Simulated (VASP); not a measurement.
Level of theory: LDA (Ceperley-Alder, Perdew-Zunger), VASP's LDA PAW potentials (set 64) (plane waves; VASP 6.6.1).

VASP ran on this input.

### INCAR
```
SYSTEM  =  Sr2Co(ClO)2
PREC  =  Accurate; ENCUT  =  400; LREAL  =  .FALSE.
LASPH  =  .TRUE.
EDIFF  =  1E-6; NELM  =  100; ALGO  =  Normal
LMAXMIX  =  4
ISMEAR  =  -1; SIGMA  =  0.05
ISPIN  =  2
ISIF  =  2
LWAVE  =  .FALSE.; LCHARG  =  .FALSE.; LORBIT  =  11
```

**POSCAR**
```
Sr2Co(ClO)2
1
   -2.0002270000     2.0002270000     7.5506990000
    2.0002270000    -2.0002270000     7.5506990000
    2.0002270000     2.0002270000    -7.5506990000
Sr Co Cl O
2 1 2 2
Direct
  0.3925000000   0.3925000000   0.0000000000
  0.6075000000   0.6075000000   0.0000000000
  0.0000000000   0.0000000000   0.0000000000
  0.8202000000   0.8202000000   0.0000000000
  0.1798000000   0.1798000000   0.0000000000
  0.0000000000   0.5000000000   0.5000000000
  0.5000000000   0.0000000000   0.5000000000
```

### KPOINTS
```
Automatic mesh
0
Gamma
4 4 4
0 0 0
```

POTCAR, in this order: Sr_sv Co Cl O (LDA.64 set). Program: vasp_std. The INCAR's line for the spin-polarised start is left out here.

What will the output report for the number of irreducible k-points (NKPTS), largest plane-wave count, number of space-group operations, FFT grid (NGX, NGY, NGZ)?

| Quantity | Result |
|---|---|
| number of irreducible k-points (NKPTS) | 13 |
| largest plane-wave count | 2221 |
| number of space-group operations | 16 |
| FFT grid (NGX, NGY, NGZ) | 54 × 54 × 54 |

The structure comes from a computed database's CoSr2Cl2O2 entry; how it stands against other phases isn't given here. The cell was not relaxed at this level, and its lattice was scaled by 0.98, which puts its volume 5.9 % below the unscaled cell's. The k-mesh is coarse (spacing up to 0.56 per Å, 2π included), so energies and moments from this run may not be converged in it; the counts above simply follow from the input.
